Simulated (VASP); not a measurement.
# Ba3InP2 (P6/mmm) in VASP: single point with PBE

Aim: the single point of Ba3InP2 with PBE.

All numbers are computed with VASP 6.6.1; they aren't measurements. Logs are shortened: lines on timing, memory, paths and dates and some standing lists are left out, and cuts for length are marked.

### Step 1. The cell of the first run

The structure is hexagonal, space group P6/mmm (No. 191). Conventional cell: a = 8.259 Å, b = 8.259 Å, c = 4.263 Å, α = 90.00°, β = 90.00°, γ = 120.00°. Ba (site symmetry mmm) has 4 P at 3.20 Å as nearest neighbours. In (site symmetry 6/mmm) is surrounded by 2 In at 4.26 Å. P (site symmetry -6m2) is surrounded by 6 Ba at 3.20 Å.

The cell was built by a generator and needn't be a form met in nature.

### Step 2. Single point, PBE (species swapped into the CeAl2Pt3 type (P6/mmm, No. 191))

INCAR reads:

```
SYSTEM = Ba3InP2
ALGO = Fast
EDIFF = 1E-7
ENCUT = 520
GGA = PE
ISIF = 2
ISMEAR = 0
LASPH = .True.
LCHARG = .False.
LREAL = .False.
LWAVE = .False.
NBANDS = 36
NELM = 100
PREC = Accurate
SIGMA = 0.1
```

KPOINTS reads:

```
k-points
0
Gamma
  6 6 10
  0 0 0
```

POSCAR reads:

```
Ba3InP2
1.0
    8.2588861404      0.0000000000      0.0000000000
   -4.1294430702      7.1524052045      0.0000000000
    0.0000000000      0.0000000000      4.2627409154
Ba In P
3 1 2
Direct
    0.0000000000      0.5000000000      0.5000000000
    0.5000000000      0.0000000000      0.5000000000
    0.5000000000      0.5000000000      0.5000000000
    0.0000000000      0.0000000000      0.0000000000
    0.6666666667      0.3333333333      0.0000000000
    0.3333333333      0.6666666667      0.0000000000
```

Potentials or basis: VASP PAW PBE potentials, release 64 (Ba_sv, In_d, P).

Run with:

```bash
> cat potpaw_PBE.64/Ba_sv/POTCAR potpaw_PBE.64/In_d/POTCAR potpaw_PBE.64/P/POTCAR > POTCAR
> mpirun -np 1 vasp_std > vasp.out
```

OUTCAR:

```text
SYSTEM = Ba3InP2
   EDIFF = 1E-7
   ENCUT = 520
   GGA = PE
   ISIF = 2
   ISMEAR = 0
   LASPH = .True.
   LREAL = .False.
   NELM = 100
   PREC = Accurate

 ion  position               nearest neighbor table
   1  0.000  0.500  0.500-   5 3.20   6 3.20   5 3.20   6 3.20   2 4.13   2 4.13   3 4.13   3 4.13

   2  0.500  0.000  0.500-   5 3.20   6 3.20   5 3.20   6 3.20   1 4.13   3 4.13   3 4.13   1 4.13

   3  0.500  0.500  0.500-   5 3.20   6 3.20   5 3.20   6 3.20   2 4.13   2 4.13   1 4.13   1 4.13

   4  0.000  0.000  0.000-
   5  0.667  0.333  0.000-   2 3.20   2 3.20   1 3.20   1 3.20   3 3.20   3 3.20
   6  0.333  0.667  0.000-   2 3.20   2 3.20   1 3.20   1 3.20   3 3.20   3 3.20

  LATTYP: Found a hexagonal cell.
 ALAT       =     8.2588861404
 C/A-ratio  =     0.5161399301

  Lattice vectors:

 A1 = (   8.2588861404,   0.0000000000,   0.0000000000)
 A2 = (  -4.1294430702,   7.1524052045,   0.0000000000)
 A3 = (   0.0000000000,   0.0000000000,   4.2627409154)

Analysis of symmetry for initial positions (statically):
=====================================================================
 Subroutine PRICEL returns:
 Original cell was already a primitive cell.

 Routine SETGRP: Setting up the symmetry group for a
 hexagonal supercell.

 Subroutine GETGRP returns: Found 24 space group operations
 (whereof 24 operations were pure point group operations)
 out of a pool of 24 trial point group operations.

The static configuration has the point symmetry D_6h.

Analysis of symmetry for dynamics (positions and initial velocities):
=====================================================================
 Subroutine PRICEL returns:
 Original cell was already a primitive cell.

 Routine SETGRP: Setting up the symmetry group for a
 hexagonal supercell.

 Subroutine GETGRP returns: Found 24 space group operations
 (whereof 24 operations were pure point group operations)
 out of a pool of 24 trial point group operations.

The dynamic configuration has the point symmetry D_6h.

 Subroutine INISYM returns: Found 24 space group operations
 (whereof 24 operations are pure point group operations),
 and found     1 'primitive' translations

----------------------------------------------------------------------------------------

                                     Primitive cell

  volume of cell :     251.8039

  direct lattice vectors                    reciprocal lattice vectors
     8.258886140  0.000000000  0.000000000     0.121081703  0.069906554  0.000000000
    -4.129443070  7.152405204  0.000000000     0.000000000  0.139813108  0.000000000
     0.000000000  0.000000000  4.262740915     0.000000000  0.000000000  0.234590847

  length of vectors
     8.258886140  8.258886140  4.262740915     0.139813108  0.139813108  0.234590847

  position of ions in fractional coordinates (direct lattice)
     1.000000000  0.500000000  0.500000000
     0.500000000  0.000000000  0.500000000
     0.500000000  0.500000000  0.500000000
     0.000000000  0.000000000  0.000000000
     0.666666667  0.333333333  0.000000000
     0.333333333  0.666666667  0.000000000

  ion indices of the primitive-cell ions
   primitive index   ion index
                 1           1
                 2           2
                 3           3
                 4           4
                 5           5
                 6           6

----------------------------------------------------------------------------------------

 KPOINTS: k-points

Automatic generation of k-mesh.
 Grid dimensions read from file:
 generate k-points for:    6    6   10

 Generating k-lattice:

  Cartesian coordinates                     Fractional coordinates (reciprocal lattice)
     0.020180284  0.011651092  0.000000000     0.166666667 -0.000000000  0.000000000
     0.000000000  0.023302185  0.000000000     0.000000000  0.166666667  0.000000000
     0.000000000  0.000000000  0.023459085     0.000000000  0.000000000  0.100000000

  Length of vectors
     0.023302185  0.023302185  0.023459085

  Shift w.r.t. Gamma in fractional coordinates (k-lattice)
     0.000000000  0.000000000  0.000000000

 Subroutine IBZKPT returns following result:
 ===========================================

 Found     42 irreducible k-points:

 Following reciprocal coordinates:
            Coordinates               Weight
  0.000000  0.000000  0.000000      1.000000
  0.166667 -0.000000  0.000000      6.000000
  0.333333 -0.000000  0.000000      6.000000
  0.500000  0.000000  0.000000      3.000000
  0.166667  0.166667  0.000000      6.000000
  0.333333  0.166667  0.000000     12.000000
[... 16 lines left out ...]
  0.166667 -0.000000  0.300000     12.000000
  0.333333 -0.000000  0.300000     12.000000
 [... further k-points ...]
   k-points           NKPTS =     42   k-points in BZ     NKDIM =     42   number of bands    NBANDS=     36
   number of dos      NEDOS =    301   number of ions     NIONS =      6
   total plane-waves  NPLWV = 131072
   dimension x,y,z NGX =    64 NGY =   64 NGZ =   32
   dimension x,y,z NGXF=   128 NGYF=  128 NGZF=   64
   ions per type =               3   1   2
   NGX,Y,Z   is equivalent  to a cutoff of  12.88, 12.88, 12.48 a.u.
   NGXF,Y,Z  is equivalent  to a cutoff of  25.77, 25.77, 24.96 a.u.
 SYSTEM =  Ba3InP2
   PREC   = accura    normal or accurate (medium, high low for compatibility)
   ISTART =      0    job   : 0-new  1-cont  2-samecut
   ICHARG =      2    charge: 1-file 2-atom 10-const
   ISPIN  =      1    spin polarized calculation?
   LNONCOLLINEAR =      F non collinear calculations
   LSORBIT =      F    spin-orbit coupling
   LASPH  =      T    aspherical Exc in radial PAW
   ENCUT  =  520.0 eV  38.22 Ry    6.18 a.u.  15.36 15.36  7.93*2*pi/ulx,y,z
   NELM   =    100;   NELMIN=  2; NELMDL= -5     # of ELM steps
   EDIFF  = 0.1E-06   stopping-criterion for ELM
   LREAL  =      F    real-space projection
   EDIFFG = 0.1E-05   stopping-criterion for IOM
   NSW    =      0    number of steps for IOM
   IBRION =     -1    ionic relax: 0-MD 1-quasi-New 2-CG
   NFREE  =      0    steps in history (QN), initial steepest desc. (CG)
   ISIF   =      2    stress and relaxation
   ISYM   =      2    0-nonsym 1-usesym 2-fastsym
   POTIM  = 0.5000    time-step for ionic-motion
   TEBEG  =    0.0;   TEEND  =   0.0 temperature during run
   PSTRESS=    0.0 pullay stress
   NELECT =      53.0000    total number of electrons
   NUPDOWN=      -1.0000    fix difference up-down
   EMIN   =  10.00;   EMAX   =-10.00  energy-range for DOS
   EFERMI =   0.00;   METHOD = LEGACY
   ISMEAR =     0;   SIGMA  =   0.10  broadening in eV -4-tet -1-fermi 0-gaus
   EFERMI_NEDOS =   21; number of points for ismear=-14 and -15
   IALGO  =     68    algorithm
   IMIX   =      4    mixing-type and parameters
     AMIX     =   0.40;   BMIX     =  1.00
     AMIX_MAG =   1.60;   BMIX_MAG =  1.00
  volume/ion in A,a.u.               =      41.97       283.21
  Fermi-wavevector in a.u.,A,eV,Ry     =   0.973821  1.840255 12.902785  0.948328
  Thomas-Fermi vector in A             =   2.104232
   LORBIT       =      0    0 simple, 1 ext, 2 COOP (PROOUT), +10 PAW based schemes
   GGA     = PE    functional components
   LHFCALC =     F    Hartree Fock is set to
   AEXX    =    0.0000 exact exchange contribution
   IVDW    =     0    specifies the selected vdW correction
   LEPSILON=     F    determine dielectric tensor
   LRPA    =     F    only Hartree local field effects (RPA)
 non-spin polarized calculation
 RMM-DIIS sequential band-by-band and
 Gauss-broadening in eV      SIGMA  =   0.10
  energy-cutoff  :      520.00
  volume of cell :      251.80
 maximum number of plane-waves:      6826
 NGX is ok and might be reduce to    64
   NGX = 31   NGY = 31   NGZ = 15

 number of electron      53.0000014 magnetization

 Free energy of the ion-electron system (eV)
  ---------------------------------------------------
  ext. energy  EPLUGINS =         0.00000000
  ---------------------------------------------------
  free energy    TOTEN  =       -22.47402738 eV

  energy without entropy =      -22.45783636  energy(sigma->0) =      -22.46593187

 E-fermi :   2.1270     XC(G=0):  -7.9354

 val. band max:        2.1263183178   @ k =   0.1667  -0.0000   0.3000
 cond. band min:       2.1715434242   @ k =   0.5000   0.0000   0.2000
 fundamental gap:      0.0452251064
 Fermi energy:         2.1269981765

 k-point     1 :       0.0000    0.0000    0.0000
  band No.  band energies     occupation
      1     -25.5107      2.00000
      2     -25.4517      2.00000
      3     -25.4517      2.00000
      4     -12.7854      2.00000
      5     -12.7854      2.00000
      6     -12.7428      2.00000
[... 28 lines left out ...]
     35       5.5092      0.00000
     36       5.5093      0.00000

 k-point     2 :       0.1667   -0.0000    0.0000
  band No.  band energies     occupation
      1     -25.5073      2.00000
      2     -25.4552      2.00000
      3     -25.4517      2.00000
      4     -12.7855      2.00000
      5     -12.7855      2.00000
      6     -12.7428      2.00000
[... 28 lines left out ...]
     35       5.5868      0.00000
     36       5.5904      0.00000

 k-point     3 :       0.3333   -0.0000    0.0000
  band No.  band energies     occupation
      1     -25.4983      2.00000
      2     -25.4643      2.00000
      3     -25.4517      2.00000
      4     -12.7857      2.00000
      5     -12.7856      2.00000
      6     -12.7428      2.00000
[... 28 lines left out ...]
     35       5.7640      0.00000
     36       5.8276      0.00000
[... 742 lines left out ...]
 k-point    23 :       0.1667   -0.0000    0.3000
  band No.  band energies     occupation
      1     -25.4887      2.00000
      2     -25.4385      2.00000
      3     -25.4351      2.00000
      4     -12.7849      2.00000
      5     -12.7849      2.00000
      6     -12.7500      2.00000
[... 28 lines left out ...]
     35       5.8331      0.00000
     36       5.8873      0.00000

 k-point    24 :       0.3333   -0.0000    0.3000
  band No.  band energies     occupation
      1     -25.4801      2.00000
      2     -25.4473      2.00000
      3     -25.4351      2.00000
      4     -12.7849      2.00000
      5     -12.7849      2.00000
      6     -12.7499      2.00000
[... 28 lines left out ...]
     35       5.5528      0.00000
     36       5.6823      0.00000

 [... further k-points ...]

------------------------ aborting loop because EDIFF is reached ----------------------------------------

  FORCE on cell =-STRESS in cart. coord.  units (eV):
  Direction    XX          YY          ZZ          XY          YZ          ZX
  --------------------------------------------------------------------------------------
  -------------------------------------------------------------------------------------
  Total        0.4960470      0.4960470      0.8080404      0.0000000      0.0000000      0.0000000
  in kB        3.1562463      3.1562463      5.1413971      0.0000000      0.0000000      0.0000000
  external PRESSURE =       3.8179632 kB  Pullay stress =       0.0000000 kB

 VOLUME and BASIS-vectors are now :
 -----------------------------------------------------------------------------
  energy-cutoff  :      520.00
  volume of cell :      251.80
      direct lattice vectors                 reciprocal lattice vectors
     8.258886140  0.000000000  0.000000000     0.121081703  0.069906554  0.000000000
    -4.129443070  7.152405204  0.000000000     0.000000000  0.139813108  0.000000000
     0.000000000  0.000000000  4.262740915     0.000000000  0.000000000  0.234590847

 POSITION                                       TOTAL-FORCE (eV/Angst)
 -----------------------------------------------------------------------------------
     -2.06472      3.57620      2.13137         0.000000      0.000000      0.000000
      4.12944      0.00000      2.13137         0.000000      0.000000      0.000000
      2.06472      3.57620      2.13137         0.000000      0.000000      0.000000
      0.00000      0.00000      0.00000         0.000000      0.000000      0.000000
      4.12944      2.38414      0.00000         0.000000      0.000000      0.000000
     -0.00000      4.76827      0.00000        -0.000000      0.000000     -0.000000
 -----------------------------------------------------------------------------------
    total drift:                                0.000000      0.000000     -0.000000

  FREE ENERGIE OF THE ION-ELECTRON SYSTEM (eV)
  ---------------------------------------------------
  free  energy   TOTEN  =       -22.4740273810 eV

  energy  without entropy=      -22.4578363598  energy(sigma->0) =      -22.46593187
```

It took 17 min on 1 thread of Intel Xeon Platinum 8488C (Sapphire Rapids), shared host; peak memory 0.6 GiB.

Results:

| Property | Result |
| --- | --- |
| Free energy | -22.4740 eV |
| Pressure | 0.4 GPa |
| Band gap on the k mesh | none (metal or under the smearing width) |
